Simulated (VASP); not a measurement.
# LaAs (Pm-3m) in VASP: further runs

LaAs is run at these levels: r2SCAN, PBE; tasks: single point.

Program: VASP 6.6.1. These are calculated values, not measurements. Logs are shortened: lines on timing, memory, paths and dates and some standing lists are left out, and cuts for length are marked.

### Step 1. The cell of the first run

Symmetry: Pm-3m, No. 221, cubic system. Conventional cell: a = 3.745 Å, b = 3.745 Å, c = 3.745 Å, α = 90.00°, β = 90.00°, γ = 90.00°. Within 4.3 Å of La (site symmetry m-3m) lie 8 As at 3.24 Å and 6 La at 3.75 Å. Within 4.3 Å of As (site symmetry m-3m) lie 8 La at 3.24 Å and 6 As at 3.75 Å.

### Step 2. Single point, r2SCAN

File POSCAR:

```
LaAs
1.0
    3.7451831463      0.0000000000      0.0000000000
    0.0000000000      3.7451831463      0.0000000000
    0.0000000000      0.0000000000      3.7451831463
La As
1 1
Direct
    0.0000000000      0.0000000000      0.0000000000
    0.5000000000      0.5000000000      0.5000000000
```

File INCAR.step1:

```
SYSTEM = LaAs
PREC = Accurate
ENCUT = 550
ISMEAR = 0
SIGMA = 0.05
LREAL = .FALSE.
LASPH = .TRUE.
NELM = 200
NBANDS = 15
GGA = PE
ALGO = Normal
EDIFF = 1E-5
LWAVE = .TRUE.
LCHARG = .FALSE.
GGA_COMPAT = .FALSE.
LMAXMIX = 6
```

File INCAR.step2:

```
SYSTEM = LaAs
PREC = Accurate
ENCUT = 550
EDIFF = 1E-6
ISMEAR = 0
SIGMA = 0.05
LREAL = .FALSE.
LASPH = .TRUE.
NELM = 200
ALGO = Normal
ISIF = 2
LWAVE = .FALSE.
LCHARG = .FALSE.
METAGGA = R2SCAN
LMIXTAU = .TRUE.
NBANDS = 15
ISTART = 1
GGA_COMPAT = .FALSE.
LMAXMIX = 6
```

File KPOINTS:

```
Automatic mesh
0
G
  10 10 10
  0 0 0
```

Potentials or basis: VASP PAW PBE potentials, release 64 (La, As).

Command:

```sh
$ cat potpaw_PBE.64/La/POTCAR potpaw_PBE.64/As/POTCAR > POTCAR
$ cp INCAR.step1 INCAR
$ mpirun -np 1 vasp_std > vasp.out
$ cp INCAR.step2 INCAR
$ mpirun -np 1 vasp_std > vasp.out
```

OUTCAR:

```text
SYSTEM = LaAs
   PREC = Accurate
   ENCUT = 550
   EDIFF = 1E-6
   ISMEAR = 0
   LREAL = .FALSE.
   LASPH = .TRUE.
   NELM = 200
   ISIF = 2
   METAGGA = R2SCAN
   ISTART = 1

 ion  position               nearest neighbor table
   1  0.000  0.000  0.000-   2 3.24   2 3.24   2 3.24   2 3.24   2 3.24   2 3.24   2 3.24   2 3.24

   2  0.500  0.500  0.500-   1 3.24   1 3.24   1 3.24   1 3.24   1 3.24   1 3.24   1 3.24   1 3.24

  LATTYP: Found a simple cubic cell.
 ALAT       =     3.7451831463

  Lattice vectors:

 A1 = (   3.7451831463,   0.0000000000,   0.0000000000)
 A2 = (   0.0000000000,   3.7451831463,   0.0000000000)
 A3 = (   0.0000000000,   0.0000000000,   3.7451831463)

Analysis of symmetry for initial positions (statically):
=====================================================================
 Subroutine PRICEL returns:
 Original cell was already a primitive cell.

 Routine SETGRP: Setting up the symmetry group for a
 simple cubic supercell.

 Subroutine GETGRP returns: Found 48 space group operations
 (whereof 48 operations were pure point group operations)
 out of a pool of 48 trial point group operations.

The static configuration has the point symmetry O_h .

Analysis of symmetry for dynamics (positions and initial velocities):
=====================================================================
 Subroutine PRICEL returns:
 Original cell was already a primitive cell.

 Routine SETGRP: Setting up the symmetry group for a
 simple cubic supercell.

 Subroutine GETGRP returns: Found 48 space group operations
 (whereof 48 operations were pure point group operations)
 out of a pool of 48 trial point group operations.

The dynamic configuration has the point symmetry O_h .

 Subroutine INISYM returns: Found 48 space group operations
 (whereof 48 operations are pure point group operations),
 and found     1 'primitive' translations

----------------------------------------------------------------------------------------

                                     Primitive cell

  volume of cell :      52.5314

  direct lattice vectors                    reciprocal lattice vectors
     3.745183146  0.000000000  0.000000000     0.267009639  0.000000000  0.000000000
     0.000000000  3.745183146  0.000000000     0.000000000  0.267009639  0.000000000
     0.000000000  0.000000000  3.745183146     0.000000000  0.000000000  0.267009639

  length of vectors
     3.745183146  3.745183146  3.745183146     0.267009639  0.267009639  0.267009639

  position of ions in fractional coordinates (direct lattice)
     0.000000000  0.000000000  0.000000000
     0.500000000  0.500000000  0.500000000

  ion indices of the primitive-cell ions
   primitive index   ion index
                 1           1
                 2           2

----------------------------------------------------------------------------------------

 KPOINTS: Automatic mesh

Automatic generation of k-mesh.
 Grid dimensions read from file:
 generate k-points for:   10   10   10

 Generating k-lattice:

  Cartesian coordinates                     Fractional coordinates (reciprocal lattice)
     0.026700964  0.000000000  0.000000000     0.100000000  0.000000000  0.000000000
     0.000000000  0.026700964  0.000000000     0.000000000  0.100000000  0.000000000
     0.000000000  0.000000000  0.026700964     0.000000000  0.000000000  0.100000000

  Length of vectors
     0.026700964  0.026700964  0.026700964

  Shift w.r.t. Gamma in fractional coordinates (k-lattice)
     0.000000000  0.000000000  0.000000000

 Subroutine IBZKPT returns following result:
 ===========================================

 Found     56 irreducible k-points:

 Following reciprocal coordinates:
            Coordinates               Weight
  0.000000  0.000000  0.000000      1.000000
  0.100000  0.000000  0.000000      6.000000
  0.200000  0.000000  0.000000      6.000000
  0.300000  0.000000  0.000000      6.000000
  0.400000  0.000000  0.000000      6.000000
  0.500000  0.000000  0.000000      3.000000
[... 16 lines left out ...]
  0.200000  0.100000  0.100000     24.000000
  0.300000  0.100000  0.100000     24.000000
 [... further k-points ...]
   k-points           NKPTS =     56   k-points in BZ     NKDIM =     56   number of bands    NBANDS=     15
   number of dos      NEDOS =    301   number of ions     NIONS =      2
   total plane-waves  NPLWV =  27000
   dimension x,y,z NGX =    30 NGY =   30 NGZ =   30
   dimension x,y,z NGXF=    60 NGYF=   60 NGZF=   60
   ions per type =               1   1
   NGX,Y,Z   is equivalent  to a cutoff of  13.32, 13.32, 13.32 a.u.
   NGXF,Y,Z  is equivalent  to a cutoff of  26.63, 26.63, 26.63 a.u.
 SYSTEM =  LaAs
   PREC   = accura    normal or accurate (medium, high low for compatibility)
   ISTART =      1    job   : 0-new  1-cont  2-samecut
   ICHARG =      0    charge: 1-file 2-atom 10-const
   ISPIN  =      1    spin polarized calculation?
   LNONCOLLINEAR =      F non collinear calculations
   LSORBIT =      F    spin-orbit coupling
   LASPH  =      T    aspherical Exc in radial PAW
   ENCUT  =  550.0 eV  40.42 Ry    6.36 a.u.   7.16  7.16  7.16*2*pi/ulx,y,z
   NELM   =    200;   NELMIN=  2; NELMDL=  0     # of ELM steps
   EDIFF  = 0.1E-05   stopping-criterion for ELM
   LREAL  =      F    real-space projection
   EDIFFG = 0.1E-04   stopping-criterion for IOM
   NSW    =      0    number of steps for IOM
   IBRION =     -1    ionic relax: 0-MD 1-quasi-New 2-CG
   NFREE  =      0    steps in history (QN), initial steepest desc. (CG)
   ISIF   =      2    stress and relaxation
   ISYM   =      2    0-nonsym 1-usesym 2-fastsym
   POTIM  = 0.5000    time-step for ionic-motion
   TEBEG  =    0.0;   TEEND  =   0.0 temperature during run
   PSTRESS=    0.0 pullay stress
   NELECT =      16.0000    total number of electrons
   NUPDOWN=      -1.0000    fix difference up-down
   EMIN   =  10.00;   EMAX   =-10.00  energy-range for DOS
   EFERMI =   0.00;   METHOD = LEGACY
   ISMEAR =     0;   SIGMA  =   0.05  broadening in eV -4-tet -1-fermi 0-gaus
   EFERMI_NEDOS =   21; number of points for ismear=-14 and -15
   IALGO  =     38    algorithm
   IMIX   =      4    mixing-type and parameters
     AMIX     =   0.40;   BMIX     =  1.00
     AMIX_MAG =   1.60;   BMIX_MAG =  1.00
  volume/ion in A,a.u.               =      26.27       177.25
  Fermi-wavevector in a.u.,A,eV,Ry     =   1.101476  2.081488 16.507264  1.213250
  Thomas-Fermi vector in A             =   2.237904
   LORBIT       =      0    0 simple, 1 ext, 2 COOP (PROOUT), +10 PAW based schemes
   METAGGA = R2SCAN    functional components
   LHFCALC =     F    Hartree Fock is set to
   AEXX    =    0.0000 exact exchange contribution
   IVDW    =     0    specifies the selected vdW correction
   LEPSILON=     F    determine dielectric tensor
   LRPA    =     F    only Hartree local field effects (RPA)
 non-spin polarized calculation
 Gauss-broadening in eV      SIGMA  =   0.05
  energy-cutoff  :      550.00
  volume of cell :       52.53
 maximum number of plane-waves:      1568
 NGX is ok and might be reduce to    30
   NGX = 15   NGY = 15   NGZ = 15

 number of electron      15.9999999 magnetization

 Free energy of the ion-electron system (eV)
  ---------------------------------------------------
  ext. energy  EPLUGINS =         0.00000000
  ---------------------------------------------------
  free energy    TOTEN  =       -47.32477866 eV

  energy without entropy =      -47.32379556  energy(sigma->0) =      -47.32428711

 E-fermi :   7.7041     XC(G=0): -10.7011

 val. band max:        7.7012790237   @ k =   0.1000   0.0000   0.0000
 cond. band min:       7.8115476000   @ k =   0.0000   0.0000   0.0000
 fundamental gap:      0.1102685763
 Fermi energy:         7.7041439898

 k-point     1 :       0.0000    0.0000    0.0000
  band No.  band energies     occupation
      1     -26.3618      2.00000
      2      -9.3139      2.00000
      3      -9.3139      2.00000
      4      -9.3139      2.00000
      5      -3.4598      2.00000
      6       7.1190      2.00000
      7       7.1190      2.00000
      8       7.8115      0.00238
      9       7.8115      0.00238
     10       7.8115      0.00238
     11      10.0638      0.00000
     12      10.0638      0.00000
     13      10.0638      0.00000
     14      10.2970      0.00000
     15      10.8689      0.00000

 k-point     2 :       0.1000    0.0000    0.0000
  band No.  band energies     occupation
      1     -26.3550      2.00000
      2      -9.4166      2.00000
      3      -9.3047      2.00000
      4      -9.3047      2.00000
      5      -3.3325      2.00000
      6       6.6470      2.00000
      7       7.1846      2.00000
      8       7.7013      1.06458
      9       7.7013      1.06458
     10       8.0526      0.00000
     11      10.0359      0.00000
     12      10.0606      0.00000
     13      10.0606      0.00000
     14      10.2822      0.00000
     15      10.7221      0.00000

 k-point     3 :       0.2000    0.0000    0.0000
  band No.  band energies     occupation
      1     -26.3369      2.00000
      2      -9.6701      2.00000
      3      -9.2803      2.00000
      4      -9.2803      2.00000
      5      -2.9973      2.00000
      6       5.6142      2.00000
      7       7.3718      2.00000
      8       7.4158      2.00000
      9       7.4158      2.00000
     10       8.7180      0.00000
     11       9.9494      0.00000
     12      10.0537      0.00000
     13      10.0537      0.00000
     14      10.2461      0.00000
     15      10.5328      0.00000
[... 343 lines left out ...]
 k-point    23 :       0.2000    0.1000    0.1000
  band No.  band energies     occupation
      1     -26.3236      2.00000
      2      -9.6459      2.00000
      3      -9.3744      2.00000
      4      -9.3475      2.00000
      5      -2.8411      2.00000
      6       5.6807      2.00000
      7       6.6327      2.00000
      8       6.9378      2.00000
      9       8.1897      0.00000
     10       8.9247      0.00000
     11       9.9739      0.00000
     12      10.0104      0.00000
     13      10.1036      0.00000
     14      10.2036      0.00000
     15      10.4646      0.00000

 k-point    24 :       0.3000    0.1000    0.1000
  band No.  band energies     occupation
      1     -26.3014      2.00000
      2      -9.9213      2.00000
      3      -9.3386      2.00000
      4      -9.3153      2.00000
      5      -2.4981      2.00000
      6       4.7089      2.00000
      7       6.4542      2.00000
      8       7.0478      2.00000
      9       8.1816      0.00000
     10       9.5178      0.00000
     11       9.9211      0.00000
     12       9.9602      0.00000
     13      10.0967      0.00000
     14      10.1785      0.00000
     15      10.4165      0.00000

 [... further k-points ...]

------------------------ aborting loop because EDIFF is reached ----------------------------------------

  FORCE on cell =-STRESS in cart. coord.  units (eV):
  Direction    XX          YY          ZZ          XY          YZ          ZX
  --------------------------------------------------------------------------------------
  -------------------------------------------------------------------------------------
  Total       -0.1238582     -0.1238582     -0.1238582      0.0000000     -0.0000000      0.0000000
  in kB       -3.7776011     -3.7776011     -3.7776011      0.0000000     -0.0000000      0.0000000
  external PRESSURE =      -3.7776011 kB  Pullay stress =       0.0000000 kB

 VOLUME and BASIS-vectors are now :
 -----------------------------------------------------------------------------
  energy-cutoff  :      550.00
  volume of cell :       52.53
      direct lattice vectors                 reciprocal lattice vectors
     3.745183146  0.000000000  0.000000000     0.267009639  0.000000000  0.000000000
     0.000000000  3.745183146  0.000000000     0.000000000  0.267009639  0.000000000
     0.000000000  0.000000000  3.745183146     0.000000000  0.000000000  0.267009639

 POSITION                                       TOTAL-FORCE (eV/Angst)
 -----------------------------------------------------------------------------------
      0.00000      0.00000      0.00000         0.000000      0.000000      0.000000
      1.87259      1.87259      1.87259         0.000000      0.000000      0.000000
 -----------------------------------------------------------------------------------
    total drift:                                0.000000     -0.000000      0.000000

  FREE ENERGIE OF THE ION-ELECTRON SYSTEM (eV)
  ---------------------------------------------------
  free  energy   TOTEN  =       -47.3247786583 eV

  energy  without entropy=      -47.3237955594  energy(sigma->0) =      -47.32428711
```

Wall time 3.5 min (1 thread of Intel Xeon 8481C, shared host); peak memory 0.22 GiB.

What came out:

- Free energy: -47.3248 eV
- Pressure: -0.4 GPa
- Band gap on the k mesh: zero (bands 8 and 9 overlap by 0.52 eV)

Caveat: the PAW data sets were made with another functional, which shifts forces and pressure a little; spin-orbit coupling is left out, which moves the levels of the heavy elements.

### Step 3. Single point, r2SCAN (25.70 Å³/atom)

This run uses another cell than the first one, of 25.70 Å³/atom.

File POSCAR:

```
LaAs
1.0
    3.7179980905      0.0000000000      0.0000000000
    0.0000000000      3.7179980905      0.0000000000
    0.0000000000      0.0000000000      3.7179980905
La As
1 1
Direct
    0.0000000000      0.0000000000      0.0000000000
    0.5000000000      0.5000000000      0.5000000000
```

File INCAR.step1:

```
SYSTEM = LaAs
  PREC = Accurate
  ENCUT = 550
  ISMEAR = 0
  SIGMA = 0.05
  LREAL = .False.
  LASPH = .True.
  NELM = 200
  NBANDS = 15
  GGA = PE
  ALGO = Normal
  EDIFF = 1E-5
  LWAVE = .True.
  LCHARG = .False.
  GGA_COMPAT = .False.
  LMAXMIX = 6
```

File INCAR.step2:

```
SYSTEM = LaAs
  PREC = Accurate
  ENCUT = 550
  EDIFF = 1E-6
  ISMEAR = 0
  SIGMA = 0.05
  LREAL = .False.
  LASPH = .True.
  NELM = 200
  ALGO = Normal
  ISIF = 2
  LWAVE = .False.
  LCHARG = .True.
  METAGGA = R2SCAN
  LMIXTAU = .True.
  LELF = .True.
  LVHAR = .True.
  NBANDS = 15
  ISTART = 1
  GGA_COMPAT = .False.
  LMAXMIX = 6
```

File KPOINTS:

```
Automatic mesh
0
Gamma
  10 10 10
  0 0 0
```

Potentials or basis: VASP PAW PBE potentials, release 64 (La, As).

Command:

```sh
$ cat potpaw_PBE.64/La/POTCAR potpaw_PBE.64/As/POTCAR > POTCAR
$ cp INCAR.step1 INCAR
$ mpirun -np 1 vasp_std > vasp.out
$ cp INCAR.step2 INCAR
$ mpirun -np 1 vasp_std > vasp.out
```

It took 2.9 min on 1 thread of Intel Xeon 8481C, shared host; peak memory 0.22 GiB.

Results (log left out):

| Quantity | Value |
| --- | --- |
| Free energy | -47.3207 eV |
| Pressure | 1.4 GPa |
| Band gap on the k mesh | zero (bands 8 and 9 overlap by 0.52 eV) |

Levels at points of the mesh, in eV from the Fermi level:
| k point | band 4 | band 5 | band 6 | band 7 | band 8 | band 9 | band 10 | band 11 | band 12 | band 13 |
| --- | --- | --- | --- | --- | --- | --- | --- | --- | --- | --- |
| (0.00, 0.00, 0.00) | -16.96 | -11.24 | -0.63 | -0.63 | 0.13 | 0.13 | 0.13 | 2.42 | 2.42 | 2.42 |
| (0.50, 0.00, 0.00) | -16.85 | -9.71 | -4.33 | -1.01 | -1.01 | 0.34 | 1.85 | 2.26 | 2.41 | 2.41 |
| (0.50, 0.50, 0.00) | -16.77 | -10.26 | -2.11 | -2.11 | 0.23 | 0.33 | 2.33 | 2.33 | 2.34 | 2.34 |
| (0.50, 0.50, 0.50) | -17.51 | -9.26 | -4.16 | -4.16 | -4.16 | 2.42 | 2.42 | 2.42 | 2.74 | 2.74 |

Caveat: the PAW data sets were made with another functional, which shifts forces and pressure a little; spin-orbit coupling is left out, which moves the levels of the heavy elements.

### Step 4. Single point, r2SCAN (26.22 Å³/atom)

File POSCAR:

```
LaAs
1.0
    3.7431204613      0.0000000000      0.0000000000
    0.0000000000      3.7431204613      0.0000000000
    0.0000000000      0.0000000000      3.7431204613
La As
1 1
Direct
    0.0000000000      0.0000000000      0.0000000000
    0.5000000000      0.5000000000      0.5000000000
```

File INCAR.step1:

```
  PREC = Accurate
  ENCUT = 550
  ISMEAR = 0
  SIGMA = 0.05
  LREAL = F
  LASPH = T
  NELM = 200
  NBANDS = 15
  GGA = PE
  ALGO = Normal
  EDIFF = 1E-5
  LWAVE = T
  LCHARG = F
  GGA_COMPAT = F
  LMAXMIX = 6
```

File INCAR.step2:

```
  PREC = Accurate
  ENCUT = 550
  EDIFF = 1E-6
  ISMEAR = 0
  SIGMA = 0.05
  LREAL = F
  LASPH = T
  NELM = 200
  ALGO = Normal
  ISIF = 2
  LWAVE = F
  LCHARG = F
  METAGGA = R2SCAN
  LMIXTAU = T
  NBANDS = 15
  ISTART = 1
  GGA_COMPAT = F
  LMAXMIX = 6
```

File KPOINTS:

```
regular mesh
0
Gamma
  10 10 10
```

Command:

```sh
$ cat potpaw_PBE.64/La/POTCAR potpaw_PBE.64/As/POTCAR > POTCAR
$ cp INCAR.step1 INCAR
$ mpirun -np 1 vasp_std > vasp.out
$ cp INCAR.step2 INCAR
$ mpirun -np 1 vasp_std > vasp.out
```

Wall time 6.5 min (1 thread of Intel Xeon (Emerald Rapids), shared host); peak memory 0.22 GiB.

Results (log left out):

- Free energy: -47.3250 eV
- Pressure: -0.1 GPa
- Band gap on the k mesh: zero (bands 8 and 9 overlap by 0.52 eV)

Levels at points of the mesh, in eV from the Fermi level:
| k point | band 6 | band 7 | band 8 | band 9 | band 10 | band 11 |
| --- | --- | --- | --- | --- | --- | --- |
| (0.00, 0.00, 0.00) | -0.59 | -0.59 | 0.11 | 0.11 | 0.11 | 2.36 |
| (0.50, 0.00, 0.00) | -4.27 | -0.99 | -0.99 | 0.36 | 1.82 | 2.21 |
| (0.50, 0.50, 0.00) | -2.10 | -2.10 | 0.23 | 0.33 | 2.28 | 2.28 |
| (0.50, 0.50, 0.50) | -4.07 | -4.07 | -4.07 | 2.35 | 2.35 | 2.35 |

Caveat: the PAW data sets were made with another functional, which shifts forces and pressure a little; spin-orbit coupling is left out, which moves the levels of the heavy elements.

(Part 1 of 3 ends here.)

The gap in the log of VASP goes by the Fermi energy; the results here count the filled bands.